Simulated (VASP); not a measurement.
Output of a VASP run:

**OSZICAR**
```
       N       E                     dE             d eps       ncg     rms          rms(c)
DAV:   1     0.527215512900E+03    0.52722E+03   -0.19127E+04  4192   0.263E+03
DAV:   2     0.772255315539E+02   -0.44999E+03   -0.43178E+03  3912   0.747E+02
DAV:   3    -0.212247503945E+02   -0.98450E+02   -0.94769E+02  4464   0.259E+02
DAV:   4    -0.290347112521E+02   -0.78100E+01   -0.76888E+01  4480   0.783E+01
DAV:   5    -0.293196851709E+02   -0.28497E+00   -0.28466E+00  4520   0.151E+01    0.113E+01
DAV:   6    -0.258314107184E+02    0.34883E+01   -0.16352E+01  6680   0.539E+01    0.474E+00
DAV:   7    -0.258621434354E+02   -0.30733E-01   -0.23010E+00  4096   0.105E+01    0.259E+00
DAV:   8    -0.258396500537E+02    0.22493E-01   -0.59334E-01  5872   0.619E+00    0.108E+00
DAV:   9    -0.258106684238E+02    0.28982E-01   -0.13923E-01  5848   0.482E+00    0.339E-01
DAV:  10    -0.258117673591E+02   -0.10989E-02   -0.15544E-02  4472   0.981E-01    0.173E-01
DAV:  11    -0.258124465828E+02   -0.67922E-03   -0.69224E-03  6592   0.823E-01    0.193E-01
DAV:  12    -0.258116792878E+02    0.76729E-03   -0.26947E-03  5776   0.593E-01    0.311E-02
DAV:  13    -0.258117088818E+02   -0.29594E-04   -0.48946E-04  4584   0.148E-01    0.162E-02
DAV:  14    -0.258117065171E+02    0.23647E-05   -0.23072E-05  4704   0.617E-02    0.101E-02
DAV:  15    -0.258117057266E+02    0.79053E-06   -0.48381E-06  4456   0.184E-02
   1 F= -.25811706E+02 E0= -.25811257E+02  d E =-.898273E-03  mag=    -0.0000     0.0000    -0.0000
       N       E                     dE             ncg
       N       E                     dE             ncg
```

File OUTCAR:
```
------------------------ aborting loop because EDIFF is reached ----------------------------------------
  FORCE on cell =-STRESS in cart. coord.  units (eV):
  Direction    XX          YY          ZZ          XY          YZ          ZX
  --------------------------------------------------------------------------------------
  Total       -0.0404833     -0.0404833     -0.0284490      0.0000000      0.0000000      0.0000000
  in kB       -0.9849729     -0.9849729     -0.6921742      0.0000000      0.0000000      0.0000000
  external PRESSURE =      -0.8873733 kB  Pullay stress =       0.0000000 kB
  volume of cell :       65.85
      direct lattice vectors                 reciprocal lattice vectors
     3.767346508  0.000000000  0.000000000     0.265438817  0.000000000  0.000000000
     0.000000000  3.767346508  0.000000000     0.000000000  0.265438817  0.000000000
     0.000000000  0.000000000  4.639709802     0.000000000  0.000000000  0.215530721
 POSITION                                       TOTAL-FORCE (eV/Angst)
 -----------------------------------------------------------------------------------
      0.00000      1.88367      1.15032         0.000000      0.000000     -0.005797
      1.88367      0.00000      3.48939         0.000000      0.000000      0.005797
      1.88367      1.88367      0.00000         0.000000     -0.000000      0.000000
      0.00000      0.00000      0.00000        -0.000000      0.000000      0.000000
 -----------------------------------------------------------------------------------
    total drift:                                0.000000      0.000000      0.000000
  FREE ENERGIE OF THE ION-ELECTRON SYSTEM (eV)
  ---------------------------------------------------
  free  energy   TOTEN  =       -25.8117057266 eV

  energy  without entropy=      -25.8108074532  energy(sigma->0) =      -25.81125659

 Ion:    1  E_soc:     -0.0813877

 Ion:    2  E_soc:     -0.0813877

 Ion:    3  E_soc:     -0.0004035

 Ion:    4  E_soc:     -0.0004035
```
(Selected blocks of OUTCAR.)

**POSCAR**
```
SnO
1
    3.7673465082     0.0000000000     0.0000000000
    0.0000000000     3.7673465082    -0.0000000000
    0.0000000000    -0.0000000000     4.6397098023
Sn O
2 2
Direct
  1.0000000000   0.5000000000   0.2479298419
  0.5000000000   0.0000000000   0.7520701581
  0.5000000000   0.5000000000   0.0000000000
  0.0000000000   0.0000000000   0.0000000000
```

Problem. Reconstruct the remaining input files.

Solution. One answer among several that fit: the input of the run itself, LDA (Ceperley-Alder, Perdew-Zunger) with spin-orbit coupling, plane waves, VASP's LDA PAW potentials (set 64).

KPOINTS_OPT:
```
k-points along high-symmetry lines
5
Line-mode
Reciprocal
  0.000000   0.000000   0.000000 ! GAMMA
  0.000000   0.500000   0.000000 ! X

  0.000000   0.500000   0.000000 ! X
  0.500000   0.500000   0.000000 ! M

  0.500000   0.500000   0.000000 ! M
  0.000000   0.000000   0.000000 ! GAMMA

  0.000000   0.000000   0.000000 ! GAMMA
  0.000000   0.000000   0.500000 ! Z

  0.000000   0.000000   0.500000 ! Z
  0.000000   0.500000   0.500000 ! R

  0.000000   0.500000   0.500000 ! R
  0.500000   0.500000   0.500000 ! A

  0.500000   0.500000   0.500000 ! A
  0.000000   0.000000   0.500000 ! Z

  0.000000   0.500000   0.000000 ! X
  0.000000   0.500000   0.500000 ! R

  0.500000   0.500000   0.000000 ! M
  0.500000   0.500000   0.500000 ! A
```

### INCAR
```
ENCUT = 520   # plane-wave cut-off (eV)
LMAXMIX = 4   # l cut-off of mixed one-centre charges
EDIFF = 1E-6
ALGO = Normal
ISMEAR = 0   # Gaussian
LSORBIT = .True.
LWAVE = .False.
LCHARG = .False.
LREAL = .False.   # projection in real space or not
MAGMOM = 0 0 0 0 0 0 0 0 0 0 0 0
PREC = Accurate
SYSTEM = SnO
LASPH = .True.   # aspherical one-centre terms
GGA_COMPAT = .False.
SIGMA = 0.05   # width (eV)
NELM = 100   # most electronic steps
```

File KPOINTS:
```
Automatic mesh
0
Gamma
7 7 6
0 0 0
```

POTCAR, in this order: Sn_d O (LDA.64 set). Program: vasp_ncl.

The structure comes from a computed database's SnO entry (P4/nmm); how it stands against other phases isn't given here. It was relaxed first, which changed the volume by -7 %.
